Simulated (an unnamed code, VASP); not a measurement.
# Cross-check of SnO2 (rutile SnO2, size series) between VASP and the unnamed code

Aim: how closely do two programs agree when they are given the same cell, functional and k mesh? Of the first pair: The structure shown is the start of the unnamed-code relaxation below; VASP solves that cell, so the two are compared at the walk's first step.

Program: the unnamed code. Level of theory: plane waves, with VASP 6.6.1 beside it; PBEsol. Results are calculated unless marked as measured.

### Step 1. The structure

The cell holds 72 atoms: 24 Sn and 48 O. Its edges and angles: a = 9.474 Å, b = 9.474 Å, c = 9.558 Å, α = 90.0°, β = 90.0°, γ = 90.0°. It derives from SnO2 (rutile), repeated 2×2×3. As first built, before any earlier steps moved the atoms or strained the cell (in the runner's words): rutile SnO2 (cell 4.737, 4.737, 3.186, 90, 90, 90), 2 x 2 x 3 conventional cells; ideal positions.

### Step 2. The unnamed code: relaxation, PBEsol

The unnamed code runs on its PAW soft_1 files.

The two programs are compared at the cell with which this relaxation starts, whose forces are those of its first step.

Contents of input.yaml:

```yaml
crystal:
  lattice:
    - [9.474, 0.0, 0.0]
    - [0.0, 9.474, 0.0]
    - [0.0, 0.0, 9.558]
  atoms:
    - { symbol: Sn, position: [0.0, 0.0, 0.0] }
    - { symbol: Sn, position: [0.25, 0.25, 0.16666666666666669] }
    - { symbol: O, position: [0.1535, 0.1535, 0.0] }
    - { symbol: O, position: [0.34650000000000003, 0.34650000000000003, 0.0] }
    - { symbol: O, position: [0.0965, 0.4034999999999999, 0.16666666666666669] }
    - { symbol: O, position: [0.4034999999999999, 0.0965, 0.16666666666666669] }
    - { symbol: Sn, position: [0.0, 0.0, 0.33333333333333337] }
    - { symbol: Sn, position: [0.25, 0.25, 0.4999999999999999] }
    - { symbol: O, position: [0.1535, 0.1535, 0.33333333333333337] }
    - { symbol: O, position: [0.34650000000000003, 0.34650000000000003, 0.33333333333333337] }
    - { symbol: O, position: [0.0965, 0.4034999999999999, 0.4999999999999999] }
    - { symbol: O, position: [0.4034999999999999, 0.0965, 0.4999999999999999] }
    - { symbol: Sn, position: [0.0, 0.0, 0.6666666666666667] }
    - { symbol: Sn, position: [0.25, 0.25, 0.8333333333333334] }
    - { symbol: O, position: [0.1535, 0.1535, 0.6666666666666667] }
    - { symbol: O, position: [0.34650000000000003, 0.34650000000000003, 0.6666666666666667] }
    - { symbol: O, position: [0.0965, 0.4034999999999999, 0.8333333333333334] }
    - { symbol: O, position: [0.4034999999999999, 0.0965, 0.8333333333333334] }
    - { symbol: Sn, position: [0.0, 0.4999999999999999, 0.0] }
    - { symbol: Sn, position: [0.25, 0.75, 0.16666666666666669] }
    - { symbol: O, position: [0.1535, 0.6535000000000001, 0.0] }
    - { symbol: O, position: [0.34650000000000003, 0.8464999999999999, 0.0] }
    - { symbol: O, position: [0.0965, 0.9035, 0.16666666666666669] }
    - { symbol: O, position: [0.4034999999999999, 0.5965, 0.16666666666666669] }
    - { symbol: Sn, position: [0.0, 0.4999999999999999, 0.33333333333333337] }
    - { symbol: Sn, position: [0.25, 0.75, 0.4999999999999999] }
    - { symbol: O, position: [0.1535, 0.6535000000000001, 0.33333333333333337] }
    - { symbol: O, position: [0.34650000000000003, 0.8464999999999999, 0.33333333333333337] }
    - { symbol: O, position: [0.0965, 0.9035, 0.4999999999999999] }
    - { symbol: O, position: [0.4034999999999999, 0.5965, 0.4999999999999999] }
    - { symbol: Sn, position: [0.0, 0.4999999999999999, 0.6666666666666667] }
    - { symbol: Sn, position: [0.25, 0.75, 0.8333333333333334] }
    - { symbol: O, position: [0.1535, 0.6535000000000001, 0.6666666666666667] }
    - { symbol: O, position: [0.34650000000000003, 0.8464999999999999, 0.6666666666666667] }
    - { symbol: O, position: [0.0965, 0.9035, 0.8333333333333334] }
    - { symbol: O, position: [0.4034999999999999, 0.5965, 0.8333333333333334] }
    - { symbol: Sn, position: [0.4999999999999999, 0.0, 0.0] }
    - { symbol: Sn, position: [0.75, 0.25, 0.16666666666666669] }
    - { symbol: O, position: [0.6535000000000001, 0.1535, 0.0] }
    - { symbol: O, position: [0.8464999999999999, 0.34650000000000003, 0.0] }
    - { symbol: O, position: [0.5965, 0.4034999999999999, 0.16666666666666669] }
    - { symbol: O, position: [0.9035, 0.0965, 0.16666666666666669] }
    - { symbol: Sn, position: [0.4999999999999999, 0.0, 0.33333333333333337] }
    - { symbol: Sn, position: [0.75, 0.25, 0.4999999999999999] }
    - { symbol: O, position: [0.6535000000000001, 0.1535, 0.33333333333333337] }
    - { symbol: O, position: [0.8464999999999999, 0.34650000000000003, 0.33333333333333337] }
    - { symbol: O, position: [0.5965, 0.4034999999999999, 0.4999999999999999] }
    - { symbol: O, position: [0.9035, 0.0965, 0.4999999999999999] }
    - { symbol: Sn, position: [0.4999999999999999, 0.0, 0.6666666666666667] }
    - { symbol: Sn, position: [0.75, 0.25, 0.8333333333333334] }
    - { symbol: O, position: [0.6535000000000001, 0.1535, 0.6666666666666667] }
    - { symbol: O, position: [0.8464999999999999, 0.34650000000000003, 0.6666666666666667] }
    - { symbol: O, position: [0.5965, 0.4034999999999999, 0.8333333333333334] }
    - { symbol: O, position: [0.9035, 0.0965, 0.8333333333333334] }
    - { symbol: Sn, position: [0.4999999999999999, 0.4999999999999999, 0.0] }
    - { symbol: Sn, position: [0.75, 0.75, 0.16666666666666669] }
    - { symbol: O, position: [0.6535000000000001, 0.6535000000000001, 0.0] }
    - { symbol: O, position: [0.8464999999999999, 0.8464999999999999, 0.0] }
    - { symbol: O, position: [0.5965, 0.9035, 0.16666666666666669] }
    - { symbol: O, position: [0.9035, 0.5965, 0.16666666666666669] }
    - { symbol: Sn, position: [0.4999999999999999, 0.4999999999999999, 0.33333333333333337] }
    - { symbol: Sn, position: [0.75, 0.75, 0.4999999999999999] }
    - { symbol: O, position: [0.6535000000000001, 0.6535000000000001, 0.33333333333333337] }
    - { symbol: O, position: [0.8464999999999999, 0.8464999999999999, 0.33333333333333337] }
    - { symbol: O, position: [0.5965, 0.9035, 0.4999999999999999] }
    - { symbol: O, position: [0.9035, 0.5965, 0.4999999999999999] }
    - { symbol: Sn, position: [0.4999999999999999, 0.4999999999999999, 0.6666666666666667] }
    - { symbol: Sn, position: [0.75, 0.75, 0.8333333333333334] }
    - { symbol: O, position: [0.6535000000000001, 0.6535000000000001, 0.6666666666666667] }
    - { symbol: O, position: [0.8464999999999999, 0.8464999999999999, 0.6666666666666667] }
    - { symbol: O, position: [0.5965, 0.9035, 0.8333333333333334] }
    - { symbol: O, position: [0.9035, 0.5965, 0.8333333333333334] }
kpoints:
  mp_grid:
    grid: [1, 1, 1]
hamiltonian:
  xc: pbesol
  pseudopotentials:
    kind: paw
    xc_functional: pbe
    paw:
      folder: "./paw"
scf:
  occupations:
    method: fixed
relax:
  f_tol: 0.05
  max_steps: 150
  cell: {}
output:
  forces: true
```

Run with:

```bash
$ python workflow.py
```

This run, without the script's others, took 39 s on 4 threads of Arm Neoverse V2, shared host.

### Step 3. VASP: single point, PBEsol, start cell, pair 1

The same cell, functional and mesh now go to VASP, with its own data sets.

Lines of VASP's logs that name or quote its potential files are left out.

Contents of INCAR:

```
SYSTEM = SnO2
PREC = Accurate
ENCUT = 520
EDIFF = 1E-06
NELM = 120
ISMEAR = 0
SIGMA = 0.01
LREAL = Auto
ALGO = Normal
GGA = PS
NBANDS = 368
LORBIT = 11
LWAVE = .FALSE.
LCHARG = .FALSE.
ISIF = 2
LASPH = .TRUE.
GGA_COMPAT = .FALSE.
EFERMI = MIDGAP
NCORE = 2
```

Contents of POSCAR:

```
SnO2
1.0
    9.4740000000      0.0000000000      0.0000000000
    0.0000000000      9.4740000000      0.0000000000
    0.0000000000      0.0000000000      9.5580000000
Sn O
24 48
Direct
    0.0000000000      0.0000000000      0.0000000000
    0.2500000000      0.2500000000      0.1666666667
    0.0000000000      0.0000000000      0.3333333333
    0.2500000000      0.2500000000      0.5000000000
    0.0000000000      0.0000000000      0.6666666667
    0.2500000000      0.2500000000      0.8333333333
    0.0000000000      0.5000000000      0.0000000000
    0.2500000000      0.7500000000      0.1666666667
    0.0000000000      0.5000000000      0.3333333333
    0.2500000000      0.7500000000      0.5000000000
    0.0000000000      0.5000000000      0.6666666667
    0.2500000000      0.7500000000      0.8333333333
    0.5000000000      0.0000000000      0.0000000000
    0.7500000000      0.2500000000      0.1666666667
    0.5000000000      0.0000000000      0.3333333333
    0.7500000000      0.2500000000      0.5000000000
    0.5000000000      0.0000000000      0.6666666667
    0.7500000000      0.2500000000      0.8333333333
    0.5000000000      0.5000000000      0.0000000000
    0.7500000000      0.7500000000      0.1666666667
    0.5000000000      0.5000000000      0.3333333333
    0.7500000000      0.7500000000      0.5000000000
    0.5000000000      0.5000000000      0.6666666667
    0.7500000000      0.7500000000      0.8333333333
    0.1535043276      0.1535043276      0.0000000000
    0.3464956724      0.3464956724      0.0000000000
    0.0964956724      0.4035043276      0.1666666667
    0.4035043276      0.0964956724      0.1666666667
    0.1535043276      0.1535043276      0.3333333333
    0.3464956724      0.3464956724      0.3333333333
    0.0964956724      0.4035043276      0.5000000000
    0.4035043276      0.0964956724      0.5000000000
    0.1535043276      0.1535043276      0.6666666667
    0.3464956724      0.3464956724      0.6666666667
    0.0964956724      0.4035043276      0.8333333333
    0.4035043276      0.0964956724      0.8333333333
    0.1535043276      0.6535043276      0.0000000000
    0.3464956724      0.8464956724      0.0000000000
    0.0964956724      0.9035043276      0.1666666667
    0.4035043276      0.5964956724      0.1666666667
    0.1535043276      0.6535043276      0.3333333333
    0.3464956724      0.8464956724      0.3333333333
    0.0964956724      0.9035043276      0.5000000000
    0.4035043276      0.5964956724      0.5000000000
    0.1535043276      0.6535043276      0.6666666667
    0.3464956724      0.8464956724      0.6666666667
    0.0964956724      0.9035043276      0.8333333333
    0.4035043276      0.5964956724      0.8333333333
    0.6535043276      0.1535043276      0.0000000000
    0.8464956724      0.3464956724      0.0000000000
    0.5964956724      0.4035043276      0.1666666667
    0.9035043276      0.0964956724      0.1666666667
    0.6535043276      0.1535043276      0.3333333333
    0.8464956724      0.3464956724      0.3333333333
    0.5964956724      0.4035043276      0.5000000000
    0.9035043276      0.0964956724      0.5000000000
    0.6535043276      0.1535043276      0.6666666667
    0.8464956724      0.3464956724      0.6666666667
    0.5964956724      0.4035043276      0.8333333333
    0.9035043276      0.0964956724      0.8333333333
    0.6535043276      0.6535043276      0.0000000000
    0.8464956724      0.8464956724      0.0000000000
    0.5964956724      0.9035043276      0.1666666667
    0.9035043276      0.5964956724      0.1666666667
    0.6535043276      0.6535043276      0.3333333333
    0.8464956724      0.8464956724      0.3333333333
    0.5964956724      0.9035043276      0.5000000000
    0.9035043276      0.5964956724      0.5000000000
    0.6535043276      0.6535043276      0.6666666667
    0.8464956724      0.8464956724      0.6666666667
    0.5964956724      0.9035043276      0.8333333333
    0.9035043276      0.5964956724      0.8333333333
```

Contents of KPOINTS:

```
Automatic mesh
0
Gamma
1 1 1
0 0 0
```

The projector-augmented-wave data sets are Sn_d and O (PBE family, release 64).

Run with:

```bash
$ mpirun -np 8 vasp_gam
```

The log of the run:

```text
[banner, memory and clock lines left out]
running    8 mpi-ranks, on    1 nodes
[...]
|                                                                             |
|               ----> ADVICE to this user running VASP <----                  |
|                                                                             |
|     You enforced a specific xc type in the INCAR file but a different       |
|     [... a line on the potential file left out ...]
|     I HOPE YOU KNOW WHAT YOU ARE DOING!                                     |
|                                                                             |

 LDA part: xc-table for (Slater+PW92), standard interpolation
 POSCAR, INCAR and KPOINTS ok, starting setup
[...]
entering main loop
       N       E                     dE             d eps       ncg     rms          rms(c)
DAV:   1     0.177429303263E+05    0.17743E+05   -0.24676E+05   800   0.306E+03
DAV:   2     0.442052897648E+04   -0.13322E+05   -0.12704E+05   736   0.929E+02
DAV:   3     0.136967534984E+03   -0.42836E+04   -0.39860E+04   840   0.381E+02
DAV:   4    -0.504902667120E+03   -0.64187E+03   -0.62501E+03   848   0.161E+02
[...]
DAV:  13    -0.474495585317E+03    0.60288E-04   -0.39019E-04  1088   0.912E-02    0.144E-02
DAV:  14    -0.474495584504E+03    0.81303E-06   -0.49279E-05  1032   0.216E-02    0.698E-03
DAV:  15    -0.474495584855E+03   -0.35114E-06   -0.24141E-06   544   0.450E-03
   1 F= -.47449558E+03 E0= -.47449558E+03  d E =0.000000E+00
```

OUTCAR, selected parts (step 3):

```text
 POSITION                                       TOTAL-FORCE (eV/Angst)
 -----------------------------------------------------------------------------------
      0.00000      0.00000      0.00000        -0.000000     -0.000000      0.000000
      2.36850      2.36850      1.59300        -0.000000      0.000000     -0.000000
      0.00000      0.00000      3.18600        -0.000000     -0.000000     -0.000000
      2.36850      2.36850      4.77900        -0.000000     -0.000000     -0.000000
      0.00000      0.00000      6.37200        -0.000000     -0.000000     -0.000000
      2.36850      2.36850      7.96500        -0.000000     -0.000000     -0.000000
      0.00000      4.73700      0.00000        -0.000000     -0.000000      0.000000
      2.36850      7.10550      1.59300        -0.000000     -0.000000      0.000000
      0.00000      4.73700      3.18600        -0.000000     -0.000000      0.000000
      2.36850      7.10550      4.77900        -0.000000      0.000000     -0.000000
      0.00000      4.73700      6.37200        -0.000000     -0.000000      0.000000
      2.36850      7.10550      7.96500        -0.000000      0.000000      0.000000
      4.73700      0.00000      0.00000        -0.000000     -0.000000      0.000000
      7.10550      2.36850      1.59300        -0.000000      0.000000     -0.000000
[...]
-----------------------------------------------------------------------------------
    total drift:                                0.000000     -0.000000      0.000000

  FREE ENERGIE OF THE ION-ELECTRON SYSTEM (eV)
  ---------------------------------------------------
  free  energy   TOTEN  =      -474.4955848550 eV

  energy  without entropy=     -474.4955848550  energy(sigma->0) =     -474.49558486
```

The run ends at a pressure of 5.14 GPa, with forces up to 0.21 eV/Å.

### Step 4. Side by side

Known differences besides the potentials themselves: fixed occupations in the unnamed code, narrow Gaussian smearing in VASP; the unnamed code makes its cores anew for this functional, VASP keeps those of its PBE data sets; the unnamed code takes its cutoff from its data sets, VASP runs at 520 eV. Total energies have different zeros and are not compared.

Forces on 7 of the 72 atoms, those with the largest forces and the largest differences (eV/Å; atoms numbered as in POSCAR):

```tsv
atom	unnamed code x, y, z	VASP x, y, z
O25	-0.128, -0.128, 0.000	-0.147, -0.147, 0.000
O26	0.128, 0.128, 0.000	0.147, 0.147, 0.000
O27	0.128, -0.128, 0.000	0.147, -0.147, 0.000
O28	-0.128, 0.128, 0.000	-0.147, 0.147, 0.000
O29	-0.128, -0.128, 0.000	-0.147, -0.147, 0.000
O30	0.128, 0.128, 0.000	0.147, 0.147, 0.000
O31	0.128, -0.128, 0.000	0.147, -0.147, 0.000
```

The forces differ by 12 meV/Å r.m.s., which is 12.8 % of the r.m.s. force of 0.098 eV/Å (both taken over all components).

### Step 5. The unnamed code: relaxation, PBEsol

This run makes the geometry at which the two programs are then compared. The cell compared in this pair holds 874.33 Å³, against 857.89 Å³ for the pair before.

The structure compared here is the end of the unnamed-code relaxation.

This is the run of step 2 again, met here at its other cell.

(Continued in part 2 of 2.)

[Lines on the potential files, build, host, timing and source positions are cut from VASP's logs without a mark.]

[Logs are printed without paths, hosts, clocks, repeated set-up lines and the standing remarks that a program may print on its own settings, such as how far it seeks lower states.]

[Hosts, paths, dates, database ids (printed as entryN), source tags and the programs' standing remarks are cut or masked in the printed files.]

[VASP runs that did not converge can be left out without a line of their own.]
